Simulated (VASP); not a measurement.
Level of theory: LDA (Ceperley-Alder, Perdew-Zunger), VASP's LDA PAW potentials (set 64) (plane waves; VASP).

A VASP calculation is set up with these files.

**KPOINTS**
```
k-points along high-symmetry lines
15
Line-mode
Reciprocal
  0.000000   0.000000   0.000000 ! GAMMA
  0.500000   0.000000   0.500000 ! X

  0.500000   0.000000   0.500000 ! X
  0.625000   0.250000   0.625000 ! U

  0.375000   0.375000   0.750000 ! K
  0.000000   0.000000   0.000000 ! GAMMA

  0.000000   0.000000   0.000000 ! GAMMA
  0.500000   0.500000   0.500000 ! L

  0.500000   0.500000   0.500000 ! L
  0.500000   0.250000   0.750000 ! W

  0.500000   0.250000   0.750000 ! W
  0.500000   0.000000   0.500000 ! X
```

**POSCAR**
```
SrSe
4.3366650
  0.0000000000   0.7071067919   0.7071067919
  0.7071067919   0.0000000000   0.7071067919
  0.7071067919   0.7071067919   0.0000000000
Sr Se
1 1
direct
  0.0000000000   0.0000000000   0.0000000000
  0.5000000000   0.5000000000   0.5000000000
```

**INCAR**
```
! general
SYSTEM =SrSe
PREC   =Accurate
ENCUT  =520
LREAL  =.FALSE.
LASPH  =.TRUE.
ICHARG =11

! electronic loop
EDIFF  =1E-7
NELM   =100
ALGO   =Normal
LMAXMIX=4

! smearing
ISMEAR =0
SIGMA  =0.05

! output
LWAVE  =.FALSE.
LCHARG =.FALSE.
LORBIT =11
```

POTCAR, in this order: Sr_sv Se (LDA.64 set). Program: vasp_std. Read from the step before: CHGCAR.

Output of the run:

OUTCAR:
```
 ion  position               nearest neighbor table
   1  0.000  0.000  0.000-   2 3.07   2 3.07   2 3.07   2 3.07   2 3.07   2 3.07
   2  0.500  0.500  0.500-   1 3.07   1 3.07   1 3.07   1 3.07   1 3.07   1 3.07
  LATTYP: Found a face centered cubic cell.
 ALAT       =     6.1329705516
 Subroutine PRICEL returns:
 Original cell was already a primitive cell.
 Subroutine GETGRP returns: Found 48 space group operations
The static configuration has the point symmetry O_h .
The dynamic configuration has the point symmetry O_h .
 Subroutine INISYM returns: Found 48 space group operations
   k-points           NKPTS =     90   k-points in BZ     NKDIM =     90   number of bands    NBANDS=     12
   number of dos      NEDOS =    301   number of ions     NIONS =      2
   total plane-waves  NPLWV =  32768
   dimension x,y,z NGX =    32 NGY =   32 NGZ =   32
   dimension x,y,z NGXF=    64 NGYF=   64 NGZF=   64
   ions per type =               1   1
   PREC   = accura    normal or accurate (medium, high low for compatibility)
   ISTART =      0    job   : 0-new  1-cont  2-samecut
   ICHARG =     11    charge: 1-file 2-atom 10-const
   ISPIN  =      1    spin polarized calculation?
   LNONCOLLINEAR =      F non collinear calculations
   LSORBIT =      F    spin-orbit coupling
   INIWAV =      1    electr: 0-lowe 1-rand  2-diag
   ENCUT  =  520.0 eV  38.22 Ry    6.18 a.u.   8.06  8.06  8.06*2*pi/ulx,y,z
...
```

File OSZICAR:
```
       N       E                     dE             d eps       ncg     rms          rms(c)
DAV:   1     0.714460552369E+02    0.71446E+02   -0.75518E+03  2160   0.120E+03
DAV:   2    -0.437929251275E+01   -0.75825E+02   -0.70701E+02  2632   0.214E+02
DAV:   3    -0.879204770501E+01   -0.44128E+01   -0.43314E+01  2980   0.466E+01
DAV:   4    -0.898569921102E+01   -0.19365E+00   -0.19333E+00  3268   0.861E+00
DAV:   5    -0.898837417923E+01   -0.26750E-02   -0.26748E-02  2860   0.996E-01
DAV:   6    -0.898841400442E+01   -0.39825E-04   -0.39824E-04  3116   0.986E-02
DAV:   7    -0.898841432833E+01   -0.32391E-06   -0.32393E-06  2868   0.963E-03
DAV:   8    -0.898841433107E+01   -0.27376E-08   -0.27297E-08  2028   0.928E-04
   1 F= -.89884143E+01 E0= -.89884143E+01  d E =-.576948E-14
```

**OUTCAR**
```
 val. band max:        1.8614096989   @ k =   0.0000   0.0000   0.0000

 cond. band min:       3.7436178169   @ k =   0.5000   0.0000   0.5000



 k-point     1 :       0.0000    0.0000    0.0000
  band No.  band energies     occupation
      1     -31.7642      2.00000
      2     -13.8529      2.00000
      3     -13.8529      2.00000
      4     -13.8529      2.00000
      5      -9.6158      2.00000
      6       1.8614      2.00000
      7       1.8614      2.00000
      8       1.8614      2.00000
      9       4.8480      0.00000
     10       5.6707      0.00000
     11       5.6707      0.00000
     12       5.6707      0.00000

 k-point     2 :       0.0357    0.0000    0.0357
  band No.  band energies     occupation
      1     -31.7640      2.00000
      2     -13.8586      2.00000
      3     -13.8540      2.00000
      4     -13.8540      2.00000
      5      -9.6022      2.00000
      6       1.7411      2.00000
      7       1.8439      2.00000
      8       1.8439      2.00000
      9       4.9431      0.00000
     10       5.6295      0.00000
     11       5.7256      0.00000
     12       5.7257      0.00000

 k-point     3 :       0.0714    0.0000    0.0714
  band No.  band energies     occupation
      1     -31.7632      2.00000
      2     -13.8746      2.00000
      3     -13.8572      2.00000
      4     -13.8572      2.00000
      5      -9.5634      2.00000
      6       1.4417      2.00000
      7       1.7953      2.00000
      8       1.7953      2.00000
      9       5.1592      0.00000
     10       5.5138      0.00000
     11       5.8860      0.00000
     12       5.8860      0.00000

 k-point     4 :       0.1071    0.0000    0.1071
  band No.  band energies     occupation
      1     -31.7619      2.00000
      2     -13.8990      2.00000
      3     -13.8625      2.00000
      4     -13.8625      2.00000
      5      -9.5048      2.00000
      6       1.0694      2.00000
      7       1.7249      2.00000
...
```

The density is held fixed in this step, so its total energy and stress have no physical meaning.

The compound is SrSe in the rock salt structure. It was relaxed first, which changed the volume by -5 %.
